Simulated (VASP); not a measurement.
This VASP 6.6.1 run on Ga3Mo3Cl needs a look.

The input INCAR:

```
ALGO = Normal
EDIFF = 1E-6
ENCUT = 520
ISIF = 2
ISMEAR = -5
LASPH = True
LCHARG = False
LMAXMIX = 4
LORBIT = 10
LREAL = False
LWAVE = False
METAGGA = MBJ
NBANDS = 53
NEDOS = 2001
NELECT = 91.0
NELM = 60
PREC = Accurate
SIGMA = 0.02
```

The input KPOINTS:

```
k-points
0
Gamma
  6 6 6
```

Contents of POSCAR:

```
Ga3Mo3Cl
1.0
    4.8202472900      0.0000000000      0.0000000000
    0.0000000000      4.8202472900      0.0000000000
    0.0000000000      0.0000000000      4.8202472900
Ga Mo Cl
3 3 1
Direct
    0.0000000000      0.5000000000      0.0000000000
    0.0000000000      0.0000000000      0.5000000000
    0.5000000000      0.0000000000      0.0000000000
    0.5000000000      0.0000000000      0.5000000000
    0.5000000000      0.5000000000      0.0000000000
    0.0000000000      0.5000000000      0.5000000000
    0.5000000000      0.5000000000      0.5000000000
```

Potentials or basis: VASP PAW PBE potentials, release 64 (Ga_d, Mo_sv, Cl).

The run is started by

```bash
$ cat potpaw_PBE.64/Ga_d/POTCAR potpaw_PBE.64/Mo_sv/POTCAR potpaw_PBE.64/Cl/POTCAR > POTCAR
$ mpirun -np 1 vasp_std > vasp.out
```

OUTCAR:

```text
EDIFF = 1E-6
   ENCUT = 520
   ISIF = 2
   ISMEAR = -5
   LASPH = True
   LORBIT = 10
   LREAL = False
   METAGGA = MBJ
   NELECT = 91.0
   NELM = 60
   PREC = Accurate

 ion  position               nearest neighbor table
   1  0.000  0.500  0.000-   5 2.41   6 2.41   6 2.41   5 2.41
   2  0.000  0.000  0.500-   4 2.41   6 2.41   6 2.41   4 2.41
   3  0.500  0.000  0.000-   4 2.41   5 2.41   4 2.41   5 2.41
   4  0.500  0.000  0.500-   2 2.41   3 2.41   7 2.41   3 2.41   7 2.41   2 2.41   5 3.41   5 3.41
                             6 3.41   5 3.41   5 3.41   6 3.41   6 3.41   6 3.41
[... 213 lines left out ...]
     4.820247290  0.000000000  0.000000000     0.207458236  0.000000000  0.000000000
     0.000000000  4.820247290  0.000000000     0.000000000  0.207458236  0.000000000
     0.000000000  0.000000000  4.820247290     0.000000000  0.000000000  0.207458236

 POSITION                                       TOTAL-FORCE (eV/Angst)
 -----------------------------------------------------------------------------------
      0.00000      2.41012      0.00000         0.000000      0.000000      0.000000
      0.00000      0.00000      2.41012         0.000000      0.000000      0.000000
      2.41012      0.00000      0.00000         0.000000      0.000000      0.000000
      2.41012      0.00000      2.41012         0.000000      0.000000      0.000000
      2.41012      2.41012      0.00000         0.000000      0.000000      0.000000
      0.00000      2.41012      2.41012         0.000000      0.000000      0.000000
      2.41012      2.41012      2.41012         0.000000      0.000000      0.000000
 -----------------------------------------------------------------------------------
    total drift:                                0.000000      0.000000     -0.000000

  FREE ENERGIE OF THE ION-ELECTRON SYSTEM (eV)
  ---------------------------------------------------
  free  energy   TOTEN  =       949.8996197555 eV

  energy  without entropy=      949.8996197555  energy(sigma->0) =      949.89961976

 total charge

# of ion       s       p       d       tot
------------------------------------------
    1        0.995   0.911  10.052  11.958
    2        0.995   0.911  10.052  11.958
    3        0.995   0.911  10.052  11.958
    4        2.273   6.155   4.660  13.088
    5        2.273   6.155   4.660  13.088
    6        2.273   6.155   4.660  13.088
    7        1.782   3.815   0.000   5.597
--------------------------------------------------
tot         11.586  25.014  44.135  80.734
```

On the terminal:

```text
POSCAR found type information on POSCAR GaMoCl
[... 55 lines left out ...]

 deleting file STOPCAR
```

Diagnose the run.

The calculation hadn't finished when its time ran out. The input holds a flaw that was put in on purpose: wrong number of electrons (NELECT = 91).

Timing: the VASP run behind this (7 atoms in its input) was stopped at its time limit after 5.2 min of wall time on one MPI rank of Intel Xeon Platinum 8559C (Emerald Rapids). The host was shared with other jobs.
